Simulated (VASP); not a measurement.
## MnF2: a series over U

Aim: follow the moments and the gap of MnF2 as U grows. The start is a cell from a database of measured crystal structures.

Method: PBE, spin-polarised from a ferromagnetic start; plane waves and PAW (Mn, F), in the first sound run; inputs show where later runs differ, in VASP 6.6.1.

**1. Set-up**

Symmetry: P4_2/mnm, No. 136, tetragonal system. The conventional cell has a = 4.874 Å, b = 4.874 Å, c = 3.311 Å, α = 90.00°, β = 90.00°, γ = 90.00°. Nearest to Mn lie 6 F at 2.10 to 2.13 Å. Nearest to F lie 3 Mn at 2.10 to 2.13 Å. Farther neighbours and most contacts between anions are not listed.

Coordinates:

```cif
data_structure
_symmetry_space_group_name_H-M 'P4_2/mnm'
_symmetry_Int_Tables_number 136
_cell_length_a 4.8738
_cell_length_b 4.8738
_cell_length_c 3.3107
_cell_angle_alpha 90.000
_cell_angle_beta 90.000
_cell_angle_gamma 90.000
_cell_volume 78.64
loop_
_atom_site_label
_atom_site_type_symbol
_atom_site_symmetry_multiplicity
_atom_site_Wyckoff_symbol
_atom_site_fract_x
_atom_site_fract_y
_atom_site_fract_z
_atom_site_occupancy
Mn1 Mn 2 a 0.50000 0.50000 0.50000 1
F1 F 4 f 0.80530 0.19470 0.50000 1
```

**2. Series over U, start order fm, U 0**

U penalises partly filled orbitals; repeating the run over U shows how far moments and gap depend on it.

Input file INCAR:

```
SYSTEM = MnF2
PREC = Accurate
ENCUT = 480
EDIFF = 1E-06
NELM = 150
ISMEAR = 0
SIGMA = 0.05
LREAL = .FALSE.
ALGO = Normal
GGA = PE
NBANDS = 30
ISPIN = 2
MAGMOM = 4 4 0 0 0 0
LMAXMIX = 4
LORBIT = 11
LWAVE = .FALSE.
LCHARG = .FALSE.
KPAR = 2
AMIX = 0.2
BMIX = 1E-04
AMIX_MAG = 0.8
BMIX_MAG = 1E-04
NEDOS = 1200
LASPH = .TRUE.
```

Input file POSCAR:

```
MnF2
1.0
    4.8738000000      0.0000000000      0.0000000000
    0.0000000000      4.8738000000      0.0000000000
    0.0000000000      0.0000000000      3.3107000000
Mn F
2 4
Direct
    0.5000000000      0.5000000000      0.5000000000
    0.0000000000      0.0000000000      0.0000000000
    0.8053000000      0.1947000000      0.5000000000
    0.6947000000      0.6947000000      0.0000000000
    0.1947000000      0.8053000000      0.5000000000
    0.3053000000      0.3053000000      0.0000000000
```

Input file KPOINTS:

```
Automatic mesh
0
Gamma
4 4 5
0 0 0
```

The projector-augmented-wave data sets are Mn and F (PBE family, release 64).

Command:

```sh
mpirun -np 2 vasp_std
```

Log:

```text
[banner, memory and clock lines left out]
running    2 mpi-ranks, on    1 nodes
 distrk:  each k-point on    1 cores,    2 groups
 distr:  one band on    1 cores,    1 groups

 POSCAR found type information on POSCAR MnF
 POSCAR found :  2 types and       6 ions
 LDA part: xc-table for (Slater+PW92), standard interpolation
 POSCAR, INCAR and KPOINTS ok, starting setup
 FFT: planning ... GRIDC
 FFT: planning ... GRID_SOFT
 FFT: planning ... GRID
 WAVECAR not read
 entering main loop
       N       E                     dE             d eps       ncg     rms          rms(c)
DAV:   1     0.536504338749E+03    0.53650E+03   -0.18894E+04  2168   0.145E+03
DAV:   2     0.440530197193E+02   -0.49245E+03   -0.45772E+03  2226   0.409E+02
DAV:   3    -0.389578229895E+02   -0.83011E+02   -0.78392E+02  2874   0.194E+02
DAV:   4    -0.422959215533E+02   -0.33381E+01   -0.33278E+01  2858   0.427E+01
DAV:   5    -0.423748132217E+02   -0.78892E-01   -0.78874E-01  2496   0.596E+00    0.231E+01
DAV:   6    -0.397643060050E+02    0.26105E+01   -0.86901E+00  3308   0.297E+01    0.199E+01
DAV:   7    -0.393746619701E+02    0.38964E+00   -0.24825E+00  3358   0.153E+01    0.165E+01
DAV:   8    -0.393112166747E+02    0.63445E-01   -0.82205E-02  2680   0.307E+00    0.935E+00
DAV:   9    -0.392913427388E+02    0.19874E-01   -0.13637E-01  3280   0.379E+00    0.159E+00
DAV:  10    -0.392925039599E+02   -0.11612E-02   -0.15983E-02  2964   0.156E+00    0.403E-01
DAV:  11    -0.392924145216E+02    0.89438E-04   -0.12980E-03  2738   0.249E-01    0.258E-01
DAV:  12    -0.392926508158E+02   -0.23629E-03   -0.21052E-03  3174   0.514E-01    0.842E-02
DAV:  13    -0.392926457522E+02    0.50636E-05   -0.74815E-05  2840   0.924E-02    0.652E-02
DAV:  14    -0.392926504668E+02   -0.47147E-05   -0.17530E-05  2466   0.274E-02    0.325E-02
DAV:  15    -0.392926515895E+02   -0.11227E-05   -0.16414E-05  2362   0.276E-02    0.377E-03
DAV:  16    -0.392926518613E+02   -0.27176E-06   -0.10531E-06  1470   0.803E-03
   1 F= -.39292652E+02 E0= -.39292652E+02  d E =-.700351E-11  mag=    10.0000
```

Elapsed: 39 s, on 2 MPI ranks of Intel Xeon Platinum 8488C (Sapphire Rapids), shared host; peak memory 0.42 GiB.

The logs omit lines about the potential files and the build; timing stands in the text.

Parts of OUTCAR (step 2):

```text
ion  position               nearest neighbor table
   1  0.500  0.500  0.500-   3 2.10   5 2.10   4 2.13   6 2.13   4 2.13   6 2.13
   2  0.000  0.000  0.000-   4 2.10   6 2.10   5 2.13   3 2.13   3 2.13   5 2.13
   3  0.805  0.195  0.500-   1 2.10   2 2.13   2 2.13
   4  0.695  0.695  0.000-   2 2.10   1 2.13   1 2.13
   5  0.195  0.805  0.500-   1 2.10   2 2.13   2 2.13
   6  0.305  0.305  0.000-   2 2.10   1 2.13   1 2.13

  LATTYP: Found a simple tetragonal cell.
 ALAT       =     4.8738000000
 C/A-ratio  =     0.6792851574

 Subroutine GETGRP returns: Found 16 space group operations
 (whereof  8 operations were pure point group operations)

The static configuration has the point symmetry D_2h.
 The point group associated with its full space group is D_4h.

 Found     18 irreducible k-points:

   k-points           NKPTS =     18   k-points in BZ     NKDIM =     18   number of bands    NBANDS=     30

   dimension x,y,z NGX =    36 NGY =   36 NGZ =   24
   dimension x,y,z NGXF=    72 NGYF=   72 NGZF=   48

   ENCUT  =  480.0 eV  35.28 Ry    5.94 a.u.   8.71  8.71  5.91*2*pi/ulx,y,z

   NELECT =      42.0000    total number of electrons

 k-points in reciprocal lattice and weights: Automatic mesh
   0.00000000  0.00000000  0.00000000       0.013
   0.25000000  0.00000000  0.00000000       0.050
   0.50000000  0.00000000  0.00000000       0.025
   0.25000000  0.25000000  0.00000000       0.050
   0.50000000  0.25000000  0.00000000       0.050
   0.50000000  0.50000000  0.00000000       0.013
   0.00000000  0.00000000  0.20000000       0.025
   0.25000000  0.00000000  0.20000000       0.100
   0.50000000  0.00000000  0.20000000       0.050
[...]
0.50000000  0.25000000  0.40000000       0.100
   0.50000000  0.50000000  0.40000000       0.025

 average (electrostatic) potential at core
       1 -47.1304       2 -47.1304       3 -78.0736       4 -78.0736       5 -78.0736
       6 -78.0736

 E-fermi :   2.6307

 spin component 1
 k-point     1 :       0.0000    0.0000    0.0000
  band No.  band energies     occupation
    ...
     22       0.6440      1.00000
     23       0.8529      1.00000
     24       1.8620      1.00000
     25       1.8620      1.00000
     26       2.4243      1.00000
     27       3.5894      0.00000
     28       8.9460      0.00000
     29       8.9460      0.00000
     30      10.2440      0.00000

 k-point     2 :       0.2500    0.0000    0.0000
  band No.  band energies     occupation
    ...
     22       0.7371      1.00000
     23       0.9273      1.00000
     24       1.7980      1.00000
     25       1.8089      1.00000
     26       2.2071      1.00000
     27       4.3084      0.00000
     28       7.7603      0.00000
     29       9.3555      0.00000
     30      10.5963      0.00000

 k-point     3 :       0.5000    0.0000    0.0000
  band No.  band energies     occupation
    ...
     22       0.4676      1.00000
     23       1.6097      1.00000
     24       1.6097      1.00000
     25       1.7400      1.00000
     26       1.7400      1.00000
     27       5.9406      0.00000
     28       5.9406      0.00000
     29      10.2532      0.00000
     30      10.2532      0.00000

 k-point     4 :       0.2500    0.2500    0.0000
  band No.  band energies     occupation
    ...
     22       0.6747      1.00000
     23       1.0230      1.00000
     24       1.7395      1.00000
     25       1.8608      1.00000
     26       1.9703      1.00000
     27       4.9758      0.00000
     28       7.9589      0.00000
     29       8.4235      0.00000
     30      10.3909      0.00000

 k-point     5 :       0.5000    0.2500    0.0000
  band No.  band energies     occupation
    ...
     22       0.4962      1.00000
     23       1.4441      1.00000
     24       1.4441      1.00000
     25       1.8024      1.00000
     26       1.8024      1.00000
     27       6.4574      0.00000
     28       6.4574      0.00000
     29       9.2437      0.00000
     30       9.2437      0.00000

 k-point     6 :       0.5000    0.5000    0.0000
  band No.  band energies     occupation
    ...
     22       0.5206      1.00000
     23       1.3058      1.00000
     24       1.3058      1.00000
     25       1.8596      1.00000
     26       1.8596      1.00000
     27       7.4301      0.00000
     28       7.4301      0.00000
     29       8.0206      0.00000
     30       8.0206      0.00000

  Total        1.2641862      1.2641862      1.4539960      0.0000000      0.0000000      0.0000000
  in kB       25.7552861     25.7552861     29.6222852      0.0000000      0.0000000      0.0000000
  external PRESSURE =      27.0442858 kB  Pullay stress =       0.0000000 kB

  energy-cutoff  :      480.00
  volume of cell :       78.64
      direct lattice vectors                 reciprocal lattice vectors
     4.873800000  0.000000000  0.000000000     0.205178711  0.000000000  0.000000000
     0.000000000  4.873800000  0.000000000     0.000000000  0.205178711  0.000000000
     0.000000000  0.000000000  3.310700000     0.000000000  0.000000000  0.302050926

 POSITION                                       TOTAL-FORCE (eV/Angst)
 -----------------------------------------------------------------------------------
      2.43690      2.43690      1.65535         0.000000      0.000000      0.000000
      0.00000      0.00000      0.00000         0.000000      0.000000      0.000000
      3.92487      0.94893      1.65535        -0.028815      0.028815      0.000000
      3.38583      3.38583      0.00000         0.028815      0.028815      0.000000
      0.94893      3.92487      1.65535         0.028815     -0.028815      0.000000
      1.48797      1.48797      0.00000        -0.028815     -0.028815      0.000000
 -----------------------------------------------------------------------------------
    total drift:                                0.000000      0.000000     -0.000000

  FREE ENERGIE OF THE ION-ELECTRON SYSTEM (eV)
  ---------------------------------------------------
  free  energy   TOTEN  =       -39.2926518613 eV

  energy  without entropy=      -39.2926518613  energy(sigma->0) =      -39.29265186

 total charge
# of ion       s       p       d       tot
------------------------------------------
    1        0.168   0.197   4.932   5.298
    2        0.168   0.197   4.932   5.298
    3        1.741   4.368   0.000   6.109
    4        1.741   4.368   0.000   6.109
    5        1.741   4.368   0.000   6.109
    6        1.741   4.368   0.000   6.109
--------------------------------------------------
tot          7.300  17.868   9.865  35.033

 magnetization (x)
# of ion       s       p       d       tot
------------------------------------------
    1        0.025   0.021   4.531   4.577
    2        0.025   0.021   4.531   4.577
    3        0.009   0.082   0.000   0.091
    4        0.009   0.082   0.000   0.091
    5        0.009   0.082   0.000   0.091
    6        0.009   0.082   0.000   0.091
--------------------------------------------------
tot          0.084   0.372   9.063   9.519

[... 6 further parts left out ...]
```

The magnetic state follows from one typed start and may not be the lowest. The gap is read on the k-mesh alone, so it is an upper bound where the band edges lie off the mesh. The data set Mn keeps the semicore shell frozen, which is cheaper and a little less accurate.

A gap read on the k-mesh alone can miss the band edges.

This step gave:

| Quantity | Value |
| --- | --- |
| electronic cycles | 16 |
| electrons | 42 |
| free energy (TOTEN) | -39.29 eV |
| Fermi energy | 2.631 eV |
| moment of the cell, from the last line of the log | 10 μB |
| labelled metallic, from the levels on this mesh | no |
| gap on the k-mesh | 1.165 eV |
| least direct gap on the k-mesh | 1.165 eV |

Spin moment in the PAW sphere by atom:

```tsv
atom	spin moment in the PAW sphere (μB)
Mn1	4.58
Mn2	4.58
F3	0.09
F4	0.09
F5	0.09
F6	0.09
```

Energy at zero smearing: -39.29265 eV.

**3. Series over U, start order AFM, U 0**

This step: PBE, spin-polarised from an antiferromagnetic start; plane waves and PAW (Mn, F) (VASP 6.6.1).

Changes to INCAR since step 2:

```diff
@@ -12,3 +12,3 @@
 ISPIN = 2
-MAGMOM = 4 4 0 0 0 0
+MAGMOM = 4 -4 0 0 0 0
 LMAXMIX = 4
```

POSCAR is that of step 2.

KPOINTS is that of step 2.

Command:

```sh
mpirun -np 2 vasp_std
```

Log:

```text
[... set-up lines as in an earlier step ...]
 entering main loop
       N       E                     dE             d eps       ncg     rms          rms(c)
DAV:   1     0.538088953394E+03    0.53809E+03   -0.18879E+04  2160   0.144E+03
DAV:   2     0.474027054488E+02   -0.49069E+03   -0.45928E+03  2196   0.410E+02
DAV:   3    -0.387392599966E+02   -0.86142E+02   -0.82484E+02  2996   0.198E+02
DAV:   4    -0.423707224993E+02   -0.36315E+01   -0.36134E+01  2782   0.440E+01
DAV:   5    -0.424627375279E+02   -0.92015E-01   -0.91948E-01  2658   0.658E+00    0.229E+01
DAV:   6    -0.399334099995E+02    0.25293E+01   -0.83880E+00  3378   0.288E+01    0.190E+01
DAV:   7    -0.394841903424E+02    0.44922E+00   -0.26750E+00  3392   0.166E+01    0.158E+01
DAV:   8    -0.394284250808E+02    0.55765E-01   -0.97206E-02  2902   0.378E+00    0.862E+00
DAV:   9    -0.394113236509E+02    0.17101E-01   -0.16679E-01  3520   0.523E+00    0.206E+00
DAV:  10    -0.394119738501E+02   -0.65020E-03   -0.27802E-02  3150   0.248E+00    0.421E-01
DAV:  11    -0.394120141308E+02   -0.40281E-04   -0.26626E-03  2990   0.352E-01    0.244E-01
DAV:  12    -0.394122698015E+02   -0.25567E-03   -0.11303E-03  3324   0.374E-01    0.938E-02
DAV:  13    -0.394122837672E+02   -0.13966E-04   -0.19839E-05  2946   0.532E-02    0.595E-02
DAV:  14    -0.394122766979E+02    0.70694E-05   -0.45195E-05  2842   0.499E-02    0.166E-02
DAV:  15    -0.394122782729E+02   -0.15751E-05   -0.83668E-06  2204   0.202E-02    0.580E-03
DAV:  16    -0.394122784278E+02   -0.15491E-06   -0.35100E-07  1464   0.578E-03
   1 F= -.39412278E+02 E0= -.39412278E+02  d E =-.207601E-12  mag=     0.0000
```

The job ended after 38 s (2 MPI ranks; peak memory 0.42 GiB; 64 s of CPU time).

From OUTCAR (step 3):

```text
 Found     18 irreducible k-points:

   NELECT =      42.0000    total number of electrons

 E-fermi :   2.0273

 spin component 1
 k-point     1 :       0.0000    0.0000    0.0000
  band No.  band energies     occupation
    ...
     17       0.0964      1.00000
     18       0.3163      1.00000
     19       0.4873      1.00000
     20       1.3734      1.00000
     21       1.7270      1.00000
     22       4.0187      0.00000
     23       4.3537      0.00000
     24       4.8198      0.00000
     25       4.8226      0.00000
     26       5.7739      0.00000
    ...

 k-point     2 :       0.2500    0.0000    0.0000
  band No.  band energies     occupation
    ...
     17       0.1220      1.00000
     18       0.3402      1.00000
     19       0.5019      1.00000
     20       1.5287      1.00000
     21       1.7582      1.00000
     22       4.3125      0.00000
     23       4.7568      0.00000
     24       4.7910      0.00000
     25       4.8091      0.00000
     26       5.7080      0.00000
    ...

 k-point     3 :       0.5000    0.0000    0.0000
  band No.  band energies     occupation
    ...
     17       0.1452      1.00000
     18       0.3631      1.00000
     19       0.5143      1.00000
     20       1.6794      1.00000
     21       1.7896      1.00000
     22       4.3430      0.00000
     23       4.7617      0.00000
     24       4.7834      0.00000
     25       5.5993      0.00000
     26       5.7689      0.00000
    ...

 k-point     4 :       0.2500    0.2500    0.0000
  band No.  band energies     occupation
    ...
     17       0.1336      1.00000
     18       0.3209      1.00000
     19       0.5331      1.00000
     20       1.3739      1.00000
     21       1.7891      1.00000
     22       4.3452      0.00000
     23       4.7624      0.00000
     24       4.7927      0.00000
     25       5.0806      0.00000
     26       5.7985      0.00000
    ...

  Total        0.7964975      0.7964975      0.8445040     -0.0000000      0.0000000      0.0000000
  in kB       16.2270566     16.2270566     17.2050938     -0.0000000      0.0000000      0.0000000
  external PRESSURE =      16.5530690 kB  Pullay stress =       0.0000000 kB

 POSITION                                       TOTAL-FORCE (eV/Angst)
 -----------------------------------------------------------------------------------
      2.43690      2.43690      1.65535         0.000000      0.000000      0.000000
      0.00000      0.00000      0.00000         0.000000      0.000000      0.000000
      3.92487      0.94893      1.65535        -0.073834      0.073834     -0.000000
      3.38583      3.38583      0.00000         0.073834      0.073834     -0.000000
      0.94893      3.92487      1.65535         0.073834     -0.073834      0.000000
      1.48797      1.48797      0.00000        -0.073834     -0.073834      0.000000
 -----------------------------------------------------------------------------------
    total drift:                                0.000000      0.000000     -0.000000

  FREE ENERGIE OF THE ION-ELECTRON SYSTEM (eV)
  ---------------------------------------------------
  free  energy   TOTEN  =       -39.4122784278 eV

  energy  without entropy=      -39.4122784278  energy(sigma->0) =      -39.41227843

 total charge
# of ion       s       p       d       tot
------------------------------------------
    1        0.166   0.196   4.942   5.304
    2        0.166   0.196   4.942   5.304
    3        1.741   4.365   0.000   6.106
    4        1.741   4.365   0.000   6.106
    5        1.741   4.365   0.000   6.106
    6        1.741   4.365   0.000   6.106
--------------------------------------------------
tot          7.297  17.851   9.885  35.033

 magnetization (x)
# of ion       s       p       d       tot
------------------------------------------
    1        0.018   0.016   4.491   4.524
    2       -0.018  -0.016  -4.491  -4.524
    3       -0.002  -0.025   0.000  -0.028
    4        0.002   0.025   0.000   0.028
    5       -0.002  -0.025   0.000  -0.028
    6        0.002   0.025   0.000   0.028
--------------------------------------------------
tot          0.000  -0.000   0.000   0.000

[... 9 parts as in an earlier step ...]

[... 5 further parts left out ...]
```

Numbers from this step:

```yaml
free_energy_toten: -39.41 eV
fermi_energy: 2.027 eV
gap_on_the_k_mesh: 2.229 eV
least_direct_gap_on_the_k_mesh: 2.292 eV
```

Spin moment in the PAW sphere by atom:

```tsv
atom	spin moment in the PAW sphere (μB)
Mn1	4.52
Mn2	-4.52
F3	-0.03
F4	0.03
F5	-0.03
F6	0.03
```

Force by atom:

```tsv
atom	x (eV/Å)	y (eV/Å)	z (eV/Å)	size
Mn1	0.000	0.000	0.000	0.000
Mn2	0.000	0.000	0.000	0.000
F3	-0.074	0.074	0.000	0.104
F4	0.074	0.074	0.000	0.104
F5	0.074	-0.074	0.000	0.104
F6	-0.074	-0.074	0.000	0.104
```

Energy at zero smearing: -39.41228 eV.

The run ends at a pressure of 1.66 GPa, with forces up to 0.10 eV/Å.

(Continued in part 2 of 3.)

[Lines on the potential files, build, host, timing and source positions are cut from VASP's logs without a mark.]

[Logs are printed without paths, hosts, clocks, repeated set-up lines and the standing remarks that a program may print on its own settings, such as how far it seeks lower states.]

[Hosts, paths, dates, database ids (printed as entryN), source tags and the programs' standing remarks are cut or masked in the printed files.]

[In band tables of VASP the shares of atoms and orbitals are scaled to a sum of 1 inside the atoms' spheres.]

[Runs that stopped without an error message from VASP are left out.]
